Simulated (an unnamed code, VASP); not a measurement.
# AlGaN2 (alloy, x = 0.5, one random ordering in a cell of 16 atoms (invented)): VASP beside the unnamed code, part 2 of 2

Wanted: the spread between two codes on one cell, functional and k mesh. The cell is generated by rule, not measured, and may not be a known phase. The cell is taken from a series of runs on this material, whose earlier steps may have relaxed, scaled, displaced or heated it; both programs get it as it stands.

VASP 6.6.1 and the unnamed code.

So far: Set-up; the unnamed code: relaxation of cell and atoms, r2SCAN.

**3. VASP: relaxation of cell and atoms, r2SCAN**

Level of this step: r2SCAN; plane waves and PAW (Ga_d, Al, N); invented cell (VASP).

The same cell, functional, mesh and smearing now go to VASP, with its own data sets.

Lines of VASP's logs that name or quote its potential files are left out.

Contents of INCAR:

```
SYSTEM = AlGaN2
PREC = Accurate
ENCUT = 660
EDIFF = 1E-07
NELM = 120
ISMEAR = 0
SIGMA = 0.1
LREAL = .FALSE.
ALGO = Normal
METAGGA = R2SCAN
LASPH = .TRUE.
NBANDS = 68
LORBIT = 11
LWAVE = .FALSE.
LCHARG = .FALSE.
ISIF = 3
IBRION = 2
NSW = 80
EDIFFG = -0.005
GGA_COMPAT = .FALSE.
NELMIN = 4
EFERMI = MIDGAP
LMIXTAU = .TRUE.
KPAR = 4
```

Contents of POSCAR:

```
AlGaN2
1.0
   -3.1395540000      3.1395540000      4.4400000000
    3.1395540000     -3.1395540000      4.4400000000
    3.1395540000      3.1395540000     -4.4400000000
Ga Al N
4 4 8
Direct
    0.0000000000      0.0000000000      0.5000000000
    0.5000000000      0.0000000000      0.5000000000
    0.5000000000      0.5000000000      0.0000000000
    0.5000000000      0.5000000000      0.5000000000
    0.0000000000      0.0000000000      0.0000000000
    0.5000000000      0.0000000000      0.0000000000
    0.0000000000      0.5000000000      0.0000000000
    0.0000000000      0.5000000000      0.5000000000
    0.1250000000      0.8750000000      0.2500000000
    0.6250000000      0.8750000000      0.2500000000
    0.1250000000      0.8750000000      0.7500000000
    0.6250000000      0.8750000000      0.7500000000
    0.1250000000      0.3750000000      0.7500000000
    0.6250000000      0.3750000000      0.7500000000
    0.1250000000      0.3750000000      0.2500000000
    0.6250000000      0.3750000000      0.2500000000
```

Contents of KPOINTS:

```
Automatic mesh
0
Gamma
4 4 4
0 0 0
```

Potentials, in the order of the species: Ga_d, Al and N (PBE family, release 64).

Launch:

```
mpirun -np 4 vasp_std
```

Numbers of over 12 decimals in the logs are rounded to 6 here.

Output:

```text
[banner, memory and clock lines left out]
running    4 mpi-ranks, on    1 nodes
 distrk:  each k-point on    1 cores,    4 groups
 distr:  one band on    1 cores,    1 groups

 POSCAR found type information on POSCAR GaAlN
 POSCAR found :  3 types and      16 ions
|                                                                             |
|               ----> ADVICE to this user running VASP <----                  |
|                                                                             |
|     You enforced a specific xc type in the INCAR file but a different       |
|     [... a line on the potential file left out ...]
|     I HOPE YOU KNOW WHAT YOU ARE DOING!                                     |
|                                                                             |

 LDA part: xc-table for (None), standard interpolation
 POSCAR, INCAR and KPOINTS ok, starting setup
 FFT: planning ... GRIDC
 FFT: planning ... GRID_SOFT
 FFT: planning ... GRID
 WAVECAR not read
 entering main loop
       N       E                     dE             d eps       ncg     rms          rms(c)
DAV:   1     0.134868305781E+04    0.13487E+04   -0.52443E+04  2832   0.276E+03
DAV:   2     0.164230584596E+03   -0.11845E+04   -0.10998E+04  2456   0.804E+02
DAV:   3    -0.167422026474E+03   -0.33165E+03   -0.31555E+03  2956   0.267E+02
DAV:   4    -0.199452690129E+03   -0.32031E+02   -0.31605E+02  3036   0.875E+01
DAV:   5    -0.201142154464E+03   -0.16895E+01   -0.16839E+01  3544   0.205E+01    0.228E+01
DAV:   6    -0.167124688061E+03    0.34017E+02   -0.48763E+01  3980   0.603E+01    0.849E+00
DAV:   7    -0.161662221718E+03    0.54625E+01   -0.85416E+00  2792   0.147E+01    0.530E+00
DAV:   8    -0.171785995407E+03   -0.10124E+02   -0.75580E+00  3600   0.201E+01    0.440E+00
DAV:   9    -0.166993507586E+03    0.47925E+01   -0.29086E+00  2820   0.103E+01    0.121E+00
DAV:  10    -0.163829266101E+03    0.31642E+01   -0.10627E+00  2956   0.699E+00    0.319E-01
DAV:  11    -0.163884142175E+03   -0.54876E-01   -0.40797E-01  2668   0.396E+00    0.505E-01
DAV:  12    -0.163984750680E+03   -0.10061E+00   -0.28719E-02  3036   0.948E-01    0.489E-01
DAV:  13    -0.164010022713E+03   -0.25272E-01   -0.57921E-03  3328   0.854E-01    0.376E-01
DAV:  14    -0.164023939350E+03   -0.13917E-01   -0.83058E-03  3428   0.160E+00    0.214E-01
[...]
DAV:  19    -0.164024759501E+03   -0.45925E-03   -0.40359E-04  2592   0.125E-01    0.358E-02
DAV:  20    -0.164024749155E+03    0.10346E-04   -0.37744E-05  4116   0.117E-01    0.805E-03
DAV:  21    -0.164024747165E+03    0.19902E-05   -0.14189E-05  3896   0.449E-02    0.219E-02
DAV:  22    -0.164024750478E+03   -0.33130E-05   -0.13639E-05  3684   0.675E-02    0.689E-03
DAV:  23    -0.164024759476E+03   -0.89985E-05   -0.21864E-06  3152   0.139E-02    0.728E-03
DAV:  24    -0.164024760159E+03   -0.68319E-06   -0.70933E-07  2872   0.814E-03    0.635E-03
DAV:  25    -0.164024761462E+03   -0.13022E-05   -0.37498E-07  2288   0.138E-02    0.232E-03
DAV:  26    -0.164024761439E+03    0.23021E-07   -0.58590E-07  2868   0.915E-03
   1 F= -.16402476E+03 E0= -.16402476E+03  d E =-.164025E+03
[... from here on, the cycles between the ionic steps are left out ...]
   2 F= -.16424685E+03 E0= -.16424685E+03  d E =-.222091E+00
   3 F= -.16426350E+03 E0= -.16426350E+03  d E =-.238739E+00
   4 F= -.16426340E+03 E0= -.16426340E+03  d E =-.238637E+00
   5 F= -.16426354E+03 E0= -.16426354E+03  d E =-.145988E-03
   6 F= -.16426387E+03 E0= -.16426387E+03  d E =-.469318E-03
   7 F= -.16426401E+03 E0= -.16426401E+03  d E =-.138298E-03
 trial-energy change:   -0.000138  1 .order   -0.000111   -0.000247    0.000025
 step:   0.8224(harm=  0.7929)  dis= 0.00093  next Energy=  -164.264007 (dE=-0.139E-03)
 bond charge predicted
       N       E                     dE             d eps       ncg     rms          rms(c)
DAV:   1    -0.164264007127E+03   -0.12013E-05   -0.13878E-04  2476   0.485E-02    0.267E-03
DAV:   2    -0.164264006921E+03    0.20602E-06   -0.40230E-06  3492   0.136E-02    0.171E-03
DAV:   3    -0.164264005922E+03    0.99962E-06   -0.39155E-07  2496   0.416E-03    0.910E-04
DAV:   4    -0.164264006034E+03   -0.11216E-06   -0.14512E-07  1720   0.287E-03    0.364E-04
DAV:   5    -0.164264005685E+03    0.34928E-06   -0.48692E-08  1456   0.280E-03    0.977E-05
DAV:   6    -0.164264005769E+03   -0.84521E-07   -0.14492E-08  1324   0.131E-03
   8 F= -.16426401E+03 E0= -.16426401E+03  d E =-.138077E-03
 curvature:  -0.34 expect dE=-0.389E-05 dE for cont linesearch -0.135E-06
 trial: gam= 0.07767 g(F)=  0.557E-05 g(S)=  0.572E-05 ort =-0.105E-04 (trialstep = 0.864E+00)
 search vector abs. value=  0.114E-04
 reached required accuracy - stopping structural energy minimisation
```

Parts of OUTCAR (step 3):

```text
ion  position               nearest neighbor table
   1  0.000  0.000  0.500-  10 1.92  13 1.92  11 1.92   9 1.92   6 3.14   7 3.14   7 3.14   6 3.14
                             5 3.14   8 3.14   5 3.14   8 3.14
   2  0.500  0.000  0.500-   9 1.92  14 1.92  12 1.92  10 1.92   5 3.14   5 3.14   7 3.14   6 3.14
                             6 3.14   7 3.14
   3  0.500  0.500  0.000-  10 1.92  13 1.92  14 1.92  16 1.92   8 3.14   8 3.14   6 3.14   6 3.14
                             7 3.14   7 3.14
   4  0.500  0.500  0.500-  12 1.92  15 1.92  14 1.92  16 1.92   6 3.14   7 3.14   6 3.14   7 3.14
                             5 3.14   8 3.14   8 3.14   5 3.14
   5  0.000  0.000  0.000-  12 1.92  15 1.92   9 1.92  11 1.92   2 3.14   8 3.14   8 3.14   2 3.14
                             7 3.14   1 3.14   1 3.14   7 3.14   4 3.14   6 3.14   6 3.14   4 3.14
   6  0.500  0.000  0.000-  11 1.92  16 1.92  12 1.92  10 1.92   1 3.14   4 3.14   4 3.14   1 3.14
                             5 3.14   8 3.14   2 3.14   3 3.14   3 3.14   5 3.14   2 3.14   8 3.14
   7  0.000  0.500  0.000-   9 1.92  14 1.92  13 1.92  15 1.92   1 3.14   4 3.14   1 3.14   4 3.14
                             5 3.14   8 3.14   8 3.14   5 3.14   3 3.14   3 3.14   2 3.14   2 3.14
   8  0.000  0.500  0.500-  11 1.92  16 1.92  15 1.92  13 1.92   3 3.14   5 3.14   5 3.14   3 3.14
                             6 3.14   7 3.14   7 3.14   1 3.14   4 3.14   4 3.14   1 3.14   6 3.14
   9  0.125  0.875  0.250-   2 1.92   7 1.92   5 1.92   1 1.92
  10  0.625  0.875  0.250-   1 1.92   3 1.92   2 1.92   6 1.92
  11  0.125  0.875  0.750-   6 1.92   8 1.92   1 1.92   5 1.92
  12  0.625  0.875  0.750-   4 1.92   5 1.92   2 1.92   6 1.92
  13  0.125  0.375  0.750-   1 1.92   3 1.92   7 1.92   8 1.92
  14  0.625  0.375  0.750-   2 1.92   7 1.92   4 1.92   3 1.92
  15  0.125  0.375  0.250-   4 1.92   5 1.92   7 1.92   8 1.92
  16  0.625  0.375  0.250-   6 1.92   8 1.92   3 1.92   4 1.92

  LATTYP: Found a face centered cubic cell.
 ALAT       =     8.8799998466

 Subroutine GETGRP returns: Found  4 space group operations
 (whereof  2 operations were pure point group operations)

The static configuration has the point symmetry C_2 .
 The point group associated with its full space group is C_2v.

 Found     18 irreducible k-points:

   k-points           NKPTS =     18   k-points in BZ     NKDIM =     18   number of bands    NBANDS=     68

   dimension x,y,z NGX =    54 NGY =   54 NGZ =   54
   dimension x,y,z NGXF=   108 NGYF=  108 NGZF=  108

   ENCUT  =  660.0 eV  48.51 Ry    6.96 a.u.  13.15 13.15 13.15*2*pi/ulx,y,z

   NELECT =     104.0000    total number of electrons

 k-points in reciprocal lattice and weights: Automatic mesh
   0.00000000  0.00000000  0.00000000       0.016
   0.25000000 -0.00000000  0.00000000       0.062
   0.00000000 -0.25000000 -0.00000000       0.062
   0.50000000 -0.00000000  0.00000000       0.031
  -0.00000000  0.50000000  0.00000000       0.031
   0.25000000  0.25000000  0.00000000       0.125
   0.25000000 -0.25000000  0.25000000       0.031
   0.25000000 -0.25000000 -0.25000000       0.031
   0.50000000  0.25000000  0.00000000       0.125
[...]
0.25000000  0.25000000  0.25000000       0.031
   0.50000000  0.50000000  0.25000000       0.062

 average (electrostatic) potential at core
       1 -67.6071       2 -67.5557       3 -67.5557       4 -67.6071       5 -75.3514
       6 -75.2667       7 -75.2667       8 -75.3514       9 -63.8795      10 -63.9813
      11 -63.7799      12 -63.8795      13 -63.8795      14 -63.9813      15 -63.7799
      16 -63.8795

 E-fermi :   7.0783

 k-point     1 :       0.0000    0.0000    0.0000
  band No.  band energies     occupation
    ...
     48       4.7386      2.00000
     49       4.7850      2.00000
     50       5.3397      2.00000
     51       5.4055      2.00000
     52       5.4265      2.00000
     53       8.7300      0.00000
     54       9.2348      0.00000
     55       9.2836      0.00000
     56       9.3162      0.00000
     57      11.1840      0.00000
    ...

 k-point     2 :       0.2500   -0.0000    0.0000
  band No.  band energies     occupation
    ...
     48       4.4183      2.00000
     49       4.6867      2.00000
     50       4.6987      2.00000
     51       5.3006      2.00000
     52       5.3042      2.00000
     53       9.7131      0.00000
     54      10.0360      0.00000
     55      10.0813      0.00000
     56      10.0920      0.00000
     57      11.5701      0.00000
    ...

 k-point     3 :       0.0000   -0.2500   -0.0000
  band No.  band energies     occupation
    ...
     48       4.4376      2.00000
     49       4.7209      2.00000
     50       4.7618      2.00000
     51       5.2295      2.00000
     52       5.2833      2.00000
     53       9.7241      0.00000
     54      10.0129      0.00000
     55      10.0585      0.00000
     56      10.1152      0.00000
     57      11.5184      0.00000
    ...

  Total       -0.0312304     -0.0206662      0.0222039      0.0000000      0.0000000      0.0000000
  in kB       -0.2865731     -0.1896346      0.2037454      0.0000000      0.0000000      0.0000000
  external PRESSURE =      -0.0908208 kB  Pullay stress =       0.0000000 kB

  energy-cutoff  :      660.00
  volume of cell :      174.60
      direct lattice vectors                 reciprocal lattice vectors
    -3.136208271  3.136252537  4.437893612     0.000000000  0.159425937  0.112666063
     3.136208271 -3.136252537  4.437893612     0.159428187  0.000000000  0.112666063
     3.136208271  3.136252537 -4.437893612     0.159428187  0.159425937  0.000000000

 POSITION                                       TOTAL-FORCE (eV/Angst)
 -----------------------------------------------------------------------------------
      1.56810      1.57024     -2.21854         0.000000     -0.003262     -0.001550
      3.13621     -0.00000      4.43570        -0.000000      0.000000      0.001747
      0.00000      0.00000      4.43570        -0.000000      0.000000      0.001747
      1.56810      1.56602      2.21935         0.000000      0.003262     -0.001550
      0.00000      0.00000      0.00193        -0.000000     -0.000000     -0.001864
      1.56810      4.70059     -2.21860        -0.000000      0.002385     -0.001472
      1.56810     -1.56434      2.21930         0.000000     -0.002385     -0.001472
      3.13621     -0.00000      0.00193        -0.000000     -0.000000     -0.001864
      3.09956     -1.60339      3.32830        -0.000679     -0.001580      0.000507
      1.56810     -0.03625      5.57221        -0.000000     -0.003482      0.002380
      4.70431      0.03710      1.08438         0.000000     -0.002462     -0.000255
      3.17286      1.60339      3.32830         0.000679      0.001580      0.000507
      3.17286      1.53286     -1.10959         0.000679     -0.001580      0.000507
      1.56810      3.17250      1.13432         0.000000      0.003482      0.002380
      1.56810     -0.03710      1.08438        -0.000000      0.002462     -0.000255
     -0.03665      1.60339      3.32830        -0.000679      0.001580      0.000507
 -----------------------------------------------------------------------------------
    total drift:                                0.000005     -0.000003     -0.004832

  FREE ENERGIE OF THE ION-ELECTRON SYSTEM (eV)
  ---------------------------------------------------
  free  energy   TOTEN  =      -164.2640057692 eV

  energy  without entropy=     -164.2640057692  energy(sigma->0) =     -164.26400577

 reached required accuracy - stopping structural energy minimisation

 total charge
# of ion       s       p       d       tot
------------------------------------------
    1        0.755   0.890  10.192  11.837
    2        0.758   0.903  10.200  11.861
    3        0.758   0.903  10.200  11.861
    4        0.755   0.890  10.192  11.837
    5        0.368   0.443   0.000   0.810
    6        0.370   0.450   0.000   0.820
    7        0.370   0.450   0.000   0.820
    8        0.368   0.443   0.000   0.810
    9        1.228   2.600   0.000   3.828
   10        1.229   2.586   0.000   3.815
   11        1.226   2.614   0.000   3.840
   12        1.228   2.600   0.000   3.828
   13        1.228   2.600   0.000   3.828
   14        1.229   2.586   0.000   3.815
   15        1.226   2.614   0.000   3.840
   16        1.228   2.600   0.000   3.828
--------------------------------------------------
tot         14.325  26.169  40.784  81.277

[... 3 further parts left out ...]
```

The run keeps the 4 symmetry operations of its start, so it cannot find a distortion of lower symmetry.

**4. Side by side**

Known differences besides the potentials themselves: VASP keeps PBE cores, the unnamed code makes them for the functional; the cutoff is 600 eV in the unnamed code and 660 eV in VASP; the unnamed code adds a Pulay correction to the stress that steers its cell, VASP none. Total energies have different zeros and are not compared.

Compared:

```tsv
quantity	unnamed code	VASP	difference
volume (Å³)	174.30	174.60	-0.18 %
edge a after relaxation, in the typed setting (Å)	6.271	6.274	-0.05 %
```

**5. Outcome**

| Item | Value |
| --- | --- |
| difference in volume (relaxation of cell and atoms, r2SCAN) | -0.18 % |

What this shows: The difference in volume is -0.18 % (relaxation of cell and atoms, r2SCAN), within the 1.2 % picked in this series as the mark of a large difference, as far as the stopping tolerances let one tell. Such differences can come from data sets, numerical settings and the points named under the comparisons, not from the functional's error against experiment.

[Lines on the potential files, build, host, timing and source positions are cut from VASP's logs without a mark.]

[Logs are printed without paths, hosts, clocks, repeated set-up lines and the standing remarks that a program may print on its own settings, such as how far it seeks lower states.]

[Hosts, paths, dates, database ids (printed as entryN), source tags and the programs' standing remarks are cut or masked in the printed files.]

[VASP runs that did not converge can be left out without a line of their own.]
